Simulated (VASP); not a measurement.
A convergence study with VASP on Mg2Sn (antifluorite): one setting is varied, all else stays as given below, so the limit is that of these other settings. ε∞ is the independent-particle value. The 4×4×4 mesh is far too coarse for ε∞ in a compound with so narrow a gap, so the numbers show the effect of the band count on this mesh, not the dielectric constant of Mg2Sn.

```
CELL_PARAMETERS angstrom
      0.00000     3.38000     3.38000
      3.38000     0.00000     3.38000
      3.38000     3.38000     0.00000
ATOMIC_POSITIONS crystal
  Mg 0.25000 0.25000 0.25000
  Mg 0.75000 0.75000 0.75000
  Sn 0.00000 0.00000 0.00000
```

Method: PBE GGA, VASP's PBE PAW potentials (set 64) (plane waves; VASP). The tightest run used: 550 eV cut-off, 4×4×4 Γ-centred mesh, Gaussian smearing of 0.050 eV, potentials Mg Sn_d.

```tsv
setting	mean ε∞	bands
NBANDS = 10	36.80	10
NBANDS = 11	39.89	11
NBANDS = 13	41.40	13
```

Problem. These are the cheaper rows. Estimate the results at NBANDS = 137, and how far the last row shown lies from them.

Solution. 
```csv
quantity,tightest run,last row shown is off by
mean ε∞,41.78,-0.38
```

VASP warned of too few bands at NBANDS = 10.

The compound is Mg2Sn in the antifluorite structure. The cell was not relaxed at this level. VASP warned that the highest band is occupied, so more bands are needed.
